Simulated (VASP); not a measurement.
VASP input:

File POSCAR:
```
LiBr
1
   -0.0275215984     2.7521598374     2.7521598374
    2.7246382391     0.0000000000     2.7246382391
    2.7521598374     2.7521598374    -0.0275215984
Li Br
1 1
Direct
  1.0000000000   1.0000000000   1.0000000000
  0.5000000000   0.5000000000   0.5000000000
```

### INCAR
```
ALGO = Normal
EDIFF = 1E-7
ENCUT = 600
GGA = PE
ISIF = 2
ISMEAR = 0
LASPH = .True.
LCHARG = .False.
LMAXMIX = 4
LREAL = .False.
LWAVE = .False.
NELM = 100
PREC = Accurate
SIGMA = 0.05
SYSTEM = LiBr
```

**KPOINTS**
```
Automatic mesh
0
Gamma
8 8 8
0 0 0
```

POTCAR, in this order: Li_sv Br (PBE.64 set). Program: vasp_std.

Question: Translate this PBE calculation to Quantum ESPRESSO's pw.x.

Answer: One equivalent input (not run):
```
&CONTROL
  calculation = 'scf'
  pseudo_dir = './pseudo'
  outdir = './out'
  tprnfor = .true.
  tstress = .true.
/
&SYSTEM
  ibrav = 0
  nat = 2
  ntyp = 2
  ecutwfc = 74
  occupations = 'smearing'
  smearing = 'gaussian'
  degauss = 0.003675
  input_dft = 'pbe'
/
&ELECTRONS
  conv_thr = 7.3e-09
  electron_maxstep = 100
/
ATOMIC_SPECIES
  Li 6.940 Li.upf
  Br 79.904 Br.upf
CELL_PARAMETERS angstrom
    -0.0275216    2.7521598    2.7521598
     2.7246382    0.0000000    2.7246382
     2.7521598    2.7521598   -0.0275216
ATOMIC_POSITIONS crystal
  Li   1.0000000  1.0000000  1.0000000
  Br   0.5000000  0.5000000  0.5000000
K_POINTS automatic
  8 8 8 0 0 0
```
Limits of the translation: the potentials are each code's own (VASP's PAW set, PseudoDojo norm-conserving files in pw.x), so ENCUT and ecutwfc are chosen apart and not converted; conv_thr bounds pw.x's estimated SCF error, while EDIFF bounds the energy change between steps.

The compound is LiBr in the rock salt structure. This cell was strained or had an atom moved on purpose.
